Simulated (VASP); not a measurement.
Here is the system:

```yaml
crystal:
  lattice:
    - [4.00559, 0.00000, 0.00000]
    - [-2.00280, 3.46894, 0.00000]
    - [0.00000, 0.00000, 6.58174]
  atoms:
    - { symbol: Al, position: [0.33333, 0.66667, 0.00067] }
    - { symbol: Al, position: [0.66667, 0.33333, 0.50067] }
    - { symbol: As, position: [0.33333, 0.66667, 0.37533] }
    - { symbol: As, position: [0.66667, 0.33333, 0.87533] }
```

Level of theory: r2SCAN meta-GGA, VASP's PBE PAW potentials (set 64) (plane waves; VASP). Settings: 400 eV cut-off, 7×7×4 Γ-centred mesh, tetrahedra with Blöchl corrections, potentials Al As.

**Question.** Give the energies of bands 3 to 11 at the high-symmetry points, in eV from the valence-band maximum.

**Answer.** 
```csv
band,Γ,M,K,A,L,H
3,-5.77,-5.60,-4.91,-3.52,-5.66,-5.47
4,-1.00,-4.76,-4.91,-3.52,-5.66,-5.46
5,-1.00,-3.62,-4.16,-0.55,-1.78,-3.51
6,-0.12,-2.31,-2.69,-0.55,-1.78,-3.51
7,0.00,-2.08,-2.69,-0.55,-1.74,-1.35
8,0.00,-0.94,-2.53,-0.55,-1.74,-1.35
9,2.28,2.12,2.51,3.07,2.35,3.17
10,2.66,3.49,6.38,3.07,2.35,3.17
11,4.38,4.20,6.38,4.98,3.54,5.01
```

The gap is indirect, 2.12 eV, from the valence maximum at Γ to the conduction minimum at M.

The structure comes from a computed database's AlAs entry (P6_3mc); how it stands against other phases isn't given here. It was relaxed first.
